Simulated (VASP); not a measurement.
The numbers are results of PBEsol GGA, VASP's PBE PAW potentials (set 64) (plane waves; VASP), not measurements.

Input for VASP

### KPOINTS
```
Automatic mesh
0
Gamma
16 16 16
0 0 0
```

### POSCAR
```
Cu
1
   -1.4153912945     1.4153912945     1.4153912945
    1.4153912945    -1.4153912945     1.4153912945
    1.4153912945     1.4153912945    -1.4153912945
Cu
1
Direct
  0.0000000000   0.0000000000   0.0000000000
```

INCAR:
```
SYSTEM=Cu
PREC=Accurate; ENCUT=530; LREAL=.FALSE.
LASPH=.TRUE.
EDIFF=1E-7; NELM=100; ALGO=Normal
LMAXMIX=4
ISMEAR=1; SIGMA=0.1
GGA=PS
IBRION=6; NSW=1; ISIF=3
POTIM=0.015; NFREE=2
LWAVE=.FALSE.; LCHARG=.FALSE.
```

POTCAR, in this order: Cu (PBE.64 set). Program: vasp_std.

The run wrote:

**OUTCAR**
```
 ion  position               nearest neighbor table
   1  0.000  0.000  0.000-
  LATTYP: Found a body centered cubic cell.
 ALAT       =     2.8307825890
 Subroutine PRICEL returns:
 Original cell was already a primitive cell.
 Subroutine GETGRP returns: Found 48 space group operations
The static configuration has the point symmetry O_h .
The dynamic configuration has the point symmetry O_h .
 Subroutine INISYM returns: Found 48 space group operations
 Subroutine IBZKPT returns following result:
 Found    145 irreducible k-points:

 Following reciprocal coordinates:
            Coordinates               Weight
  0.000000  0.000000  0.000000      1.000000
  0.062500  0.000000  0.000000     12.000000
  0.125000  0.000000  0.000000     12.000000
  0.187500  0.000000  0.000000     12.000000
  0.250000  0.000000  0.000000     12.000000
  0.312500  0.000000  0.000000     12.000000
  0.375000  0.000000  0.000000     12.000000
  0.437500  0.000000  0.000000     12.000000
  0.500000  0.000000  0.000000      6.000000
  0.062500  0.062500  0.000000     24.000000
  0.125000  0.062500  0.000000     48.000000
  0.187500  0.062500  0.000000     48.000000
  0.250000  0.062500  0.000000     48.000000
  0.312500  0.062500  0.000000     48.000000
  0.375000  0.062500 -0.000000     48.000000
  0.437500  0.062500 -0.000000     48.000000
  0.125000  0.125000  0.000000     24.000000
  0.187500  0.125000  0.000000     48.000000
  0.250000  0.125000  0.000000     48.000000
  0.312500  0.125000  0.000000     48.000000
  0.375000  0.125000  0.000000     48.000000
  0.437500  0.125000  0.000000     24.000000
  0.187500  0.187500  0.000000     24.000000
  0.250000  0.187500  0.000000     48.000000
  0.312500  0.187500  0.000000     48.000000
...
```

### OSZICAR
```
...
DAV:   2    -0.435001834145E+01    0.16256E+00   -0.33525E+00  6721   0.426E+01    0.178E+00
DAV:   3    -0.427343438854E+01    0.76584E-01   -0.53771E-01  6661   0.174E+01    0.794E-01
DAV:   4    -0.426193839944E+01    0.11496E-01   -0.13015E-02  7722   0.285E+00    0.596E-02
DAV:   5    -0.426195180208E+01   -0.13403E-04   -0.37292E-04  7576   0.381E-01    0.236E-02
DAV:   6    -0.426195339582E+01   -0.15937E-05   -0.18391E-05  7019   0.126E-01    0.204E-03
DAV:   7    -0.426195324774E+01    0.14808E-06   -0.24124E-07  5589   0.154E-02    0.844E-04
DAV:   8    -0.426195320382E+01    0.43919E-07   -0.60631E-08  3419   0.781E-03
   7 F= -.42619532E+01 E0= -.42616564E+01  d E =-.890487E-03
       N       E                     dE             d eps       ncg     rms          rms(c)
DAV:   1    -0.433610779798E+01   -0.74155E-01   -0.16927E+00 21772   0.299E+01    0.214E+00
DAV:   2    -0.428731215475E+01    0.48796E-01   -0.80618E-01 21288   0.207E+01    0.941E-01
DAV:   3    -0.426764519608E+01    0.19667E-01   -0.13867E-01 20882   0.887E+00    0.477E-01
DAV:   4    -0.426338361431E+01    0.42616E-02   -0.62777E-03 26262   0.199E+00    0.294E-02
DAV:   5    -0.426339005562E+01   -0.64413E-05   -0.93333E-05 23787   0.198E-01    0.174E-02
DAV:   6    -0.426339100818E+01   -0.95256E-06   -0.81291E-06 27756   0.661E-02    0.171E-03
DAV:   7    -0.426339105397E+01   -0.45797E-07   -0.91173E-08 12769   0.123E-02
   8 F= -.42633911E+01 E0= -.42630398E+01  d E =-.105383E-02
       N       E                     dE             d eps       ncg     rms          rms(c)
DAV:   1    -0.429867702476E+01   -0.35286E-01   -0.61958E-01 23008   0.102E+01    0.128E+00
DAV:   2    -0.427382260871E+01    0.24854E-01   -0.10842E-02 25752   0.289E+00    0.708E-01
DAV:   3    -0.426337640930E+01    0.10446E-01   -0.13070E-02 24429   0.311E+00    0.451E-02
DAV:   4    -0.426339000851E+01   -0.13599E-04   -0.34192E-04 22166   0.331E-01    0.307E-02
DAV:   5    -0.426339093536E+01   -0.92685E-06   -0.21890E-05 23202   0.188E-01    0.956E-03
DAV:   6    -0.426339149494E+01   -0.55958E-06   -0.18172E-06 21171   0.223E-02    0.725E-04
DAV:   7    -0.426339119574E+01    0.29920E-06   -0.30259E-07 11456   0.260E-02    0.250E-04
DAV:   8    -0.426339118502E+01    0.10726E-07   -0.17901E-08 10158   0.199E-03
   9 F= -.42633912E+01 E0= -.42630400E+01  d E =-.105359E-02
       N       E                     dE             d eps       ncg     rms          rms(c)
DAV:   1    -0.426406292407E+01   -0.67173E-03   -0.57175E-01 23425   0.101E+01    0.851E-01
DAV:   2    -0.425870397780E+01    0.53589E-02   -0.62326E-03 26137   0.204E+00    0.491E-01
DAV:   3    -0.426181990553E+01   -0.31159E-02   -0.73991E-03 25993   0.235E+00    0.760E-02
DAV:   4    -0.426236494678E+01   -0.54504E-03   -0.62475E-04 22883   0.538E-01    0.384E-02
DAV:   5    -0.426334356812E+01   -0.97862E-03   -0.67466E-05 21937   0.310E-01    0.351E-03
DAV:   6    -0.426339163635E+01   -0.48068E-04   -0.24223E-06 26320   0.360E-02    0.123E-03
DAV:   7    -0.426338958041E+01    0.20559E-05   -0.18326E-07 11898   0.205E-02    0.283E-04
DAV:   8    -0.426338968995E+01   -0.10954E-06   -0.86684E-09 10199   0.321E-03    0.738E-05
DAV:   9    -0.426339013151E+01   -0.44157E-06   -0.52805E-09 10029   0.114E-03    0.150E-05
DAV:  10    -0.426339015059E+01   -0.19075E-07   -0.70241E-10  9989   0.512E-04
  10 F= -.42633902E+01 E0= -.42630390E+01  d E =-.105359E-02
       N       E                     dE             d eps       ncg     rms          rms(c)
DAV:   1    -0.429863116241E+01   -0.35241E-01   -0.65757E-01 23086   0.105E+01    0.127E+00
DAV:   2    -0.427382492525E+01    0.24806E-01   -0.11136E-02 26052   0.292E+00    0.708E-01
DAV:   3    -0.426337543607E+01    0.10449E-01   -0.13063E-02 24633   0.311E+00    0.449E-02
DAV:   4    -0.426338918394E+01   -0.13748E-04   -0.33696E-04 22202   0.330E-01    0.306E-02
DAV:   5    -0.426338993995E+01   -0.75601E-06   -0.21612E-05 23122   0.188E-01    0.971E-03
DAV:   6    -0.426339043549E+01   -0.49554E-06   -0.18566E-06 21017   0.223E-02    0.727E-04
DAV:   7    -0.426339017951E+01    0.25598E-06   -0.30542E-07 11274   0.262E-02    0.250E-04
DAV:   8    -0.426339018052E+01   -0.10043E-08   -0.18283E-08 10103   0.194E-03
  11 F= -.42633902E+01 E0= -.42630390E+01  d E =-.105359E-02
       N       E                     dE             d eps       ncg     rms          rms(c)
DAV:   1    -0.429769760763E+01   -0.34307E-01   -0.53168E-01 23553   0.963E+00    0.828E-01
DAV:   2    -0.428023861981E+01    0.17459E-01   -0.52792E-03 26097   0.188E+00    0.488E-01
DAV:   3    -0.426469970296E+01    0.15539E-01   -0.69409E-03 25314   0.238E+00    0.548E-02
DAV:   4    -0.426423412901E+01    0.46557E-03   -0.40376E-04 22840   0.412E-01    0.304E-02
DAV:   5    -0.426345073983E+01    0.78339E-03   -0.40725E-05 22452   0.216E-01    0.359E-03
DAV:   6    -0.426338846852E+01    0.62271E-04   -0.15026E-06 27284   0.312E-02    0.118E-03
DAV:   7    -0.426339073504E+01   -0.22665E-05   -0.88025E-08 11379   0.141E-02    0.202E-04
DAV:   8    -0.426339053058E+01    0.20446E-06   -0.54552E-09 10130   0.255E-03    0.562E-05
DAV:   9    -0.426339017567E+01    0.35491E-06   -0.32937E-09 10028   0.940E-04    0.114E-05
DAV:  10    -0.426339015814E+01    0.17526E-07   -0.47630E-10  9991   0.414E-04
  12 F= -.42633902E+01 E0= -.42630390E+01  d E =-.105359E-02
       N       E                     dE             d eps       ncg     rms          rms(c)
DAV:   1    -0.429864925089E+01   -0.35259E-01   -0.66540E-01 23371   0.106E+01    0.127E+00
DAV:   2    -0.427382524426E+01    0.24824E-01   -0.10938E-02 25710   0.291E+00    0.708E-01
DAV:   3    -0.426337614625E+01    0.10449E-01   -0.13085E-02 24617   0.311E+00    0.454E-02
DAV:   4    -0.426338916990E+01   -0.13024E-04   -0.34276E-04 22315   0.334E-01    0.308E-02
DAV:   5    -0.426338993879E+01   -0.76888E-06   -0.21576E-05 23140   0.189E-01    0.976E-03
DAV:   6    -0.426339043863E+01   -0.49984E-06   -0.18573E-06 21223   0.221E-02    0.731E-04
DAV:   7    -0.426339017938E+01    0.25924E-06   -0.31098E-07 11432   0.264E-02    0.245E-04
DAV:   8    -0.426339018060E+01   -0.12139E-08   -0.18426E-08 10150   0.188E-03
  13 F= -.42633902E+01 E0= -.42630390E+01  d E =-.105359E-02
       N       E                     dE             d eps       ncg     rms          rms(c)
DAV:   1    -0.429039785443E+01   -0.27008E-01   -0.15343E+00  2900   0.128E+01    0.555E-01
DAV:   2    -0.427920728663E+01    0.11191E-01   -0.15440E-02  3752   0.220E+00    0.343E-01
DAV:   3    -0.426600090998E+01    0.13206E-01   -0.48876E-03  3645   0.201E+00    0.931E-02
DAV:   4    -0.426391686186E+01    0.20840E-02   -0.10523E-03  3493   0.735E-01    0.103E-02
DAV:   5    -0.426387642103E+01    0.40441E-04   -0.51671E-06  2682   0.337E-02    0.198E-03
DAV:   6    -0.426387294750E+01    0.34735E-05   -0.43038E-07  1931   0.146E-02    0.207E-04
DAV:   7    -0.426387259805E+01    0.34945E-06   -0.13619E-08  1456   0.169E-03    0.671E-05
DAV:   8    -0.426387253008E+01    0.67978E-07   -0.17161E-09  1367   0.910E-04
  14 F= -.42638725E+01 E0= -.42633946E+01  d E =-.143380E-02
       N       E                     dE             d eps       ncg     rms          rms(c)
DAV:   1    -0.426171964600E+01    0.21530E-02   -0.50140E+00  2758   0.226E+01    0.167E-01
DAV:   2    -0.426448964650E+01   -0.27700E-02   -0.35419E-02  2712   0.265E+00    0.113E-01
DAV:   3    -0.426411315669E+01    0.37649E-03   -0.14810E-03  3218   0.775E-01    0.712E-02
DAV:   4    -0.426388285104E+01    0.23031E-03   -0.51940E-04  2683   0.237E-01    0.236E-02
DAV:   5    -0.426387316789E+01    0.96832E-05   -0.10172E-04  2869   0.231E-01    0.458E-03
DAV:   6    -0.426387256419E+01    0.60371E-06   -0.23082E-06  3203   0.344E-02    0.369E-04
DAV:   7    -0.426387252697E+01    0.37219E-07   -0.85080E-09  1472   0.173E-03
  15 F= -.42638725E+01 E0= -.42633946E+01  d E =-.143380E-02
```

**OUTCAR**
```
------------------------ aborting loop because EDIFF is reached ----------------------------------------
  FORCE on cell =-STRESS in cart. coord.  units (eV):
  Direction    XX          YY          ZZ          XY          YZ          ZX
  --------------------------------------------------------------------------------------
  Total        0.0695548      0.0695548      0.0695548     -0.0000000      0.0000000     -0.0000000
  in kB        9.8253548      9.8253548      9.8253548     -0.0000000      0.0000000     -0.0000000
  external PRESSURE =       9.8253548 kB  Pullay stress =       0.0000000 kB
  volume of cell :       11.34
      direct lattice vectors                 reciprocal lattice vectors
    -1.415391295  1.415391295  1.415391295     0.000000000  0.353259203  0.353259203
     1.415391295 -1.415391295  1.415391295     0.353259203  0.000000000  0.353259203
     1.415391295  1.415391295 -1.415391295     0.353259203  0.353259203  0.000000000
 POSITION                                       TOTAL-FORCE (eV/Angst)
 -----------------------------------------------------------------------------------
     -0.01500      0.00000      0.00000         0.000000      0.000000     -0.000000
 -----------------------------------------------------------------------------------
    total drift:                               -0.000184     -0.000005     -0.000005
  FREE ENERGIE OF THE ION-ELECTRON SYSTEM (eV)
  ---------------------------------------------------
  free  energy   TOTEN  =        -4.2638725270 eV

  energy  without entropy=       -4.2624387295  energy(sigma->0) =       -4.26339459

   1 f  =    0.000000 THz     0.000000 2PiTHz    0.000000 cm-1     0.000000 meV
             X         Y         Z           dx          dy          dz
      0.000000  0.000000  0.000000     0.133133   -0.991098    0.000000

   2 f  =    0.000000 THz     0.000000 2PiTHz    0.000000 cm-1     0.000000 meV
             X         Y         Z           dx          dy          dz
      0.000000  0.000000  0.000000    -0.991098   -0.133133    0.000000

   3 f  =    0.000000 THz     0.000000 2PiTHz    0.000000 cm-1     0.000000 meV
             X         Y         Z           dx          dy          dz
      0.000000  0.000000  0.000000     0.000000    0.000000    1.000000

 ELASTIC MODULI CONTR FROM IONIC RELAXATION (kBar)
 Direction    XX          YY          ZZ          XY          YZ          ZX
 --------------------------------------------------------------------------------
 XX           0.0000      0.0000      0.0000      0.0000      0.0000      0.0000
 YY           0.0000      0.0000      0.0000      0.0000      0.0000      0.0000
 ZZ           0.0000      0.0000      0.0000      0.0000      0.0000      0.0000
 XY           0.0000      0.0000      0.0000      0.0000      0.0000      0.0000
 YZ           0.0000      0.0000      0.0000      0.0000      0.0000      0.0000
 ZX           0.0000      0.0000      0.0000      0.0000      0.0000      0.0000
 --------------------------------------------------------------------------------

 TOTAL ELASTIC MODULI (kBar)
 Direction    XX          YY          ZZ          XY          YZ          ZX
 --------------------------------------------------------------------------------
 XX        1240.0610   1889.9472   1889.9472     -0.0000      0.0000     -0.0000
 YY        1889.9472   1240.0610   1889.9472      0.0000     -0.0000      0.0000
 ZZ        1889.9472   1889.9472   1240.0610      0.0000      0.0000     -0.0000
 XY          -0.0000      0.0000      0.0000    640.0459      0.0000     -0.0000
 YZ           0.0000     -0.0000      0.0000      0.0000    640.0459      0.0000
 ZX          -0.0000      0.0000     -0.0000     -0.0000      0.0000    640.0459
 --------------------------------------------------------------------------------
```
(Selected blocks of OUTCAR.)

Finite-difference elastic constants of metals are sensitive to mesh and smearing; shear constants can be off by tens of GPa.

The structure was generated: Cu was put into the bcc type (Im-3m), which need not be its known phase. It was relaxed first.
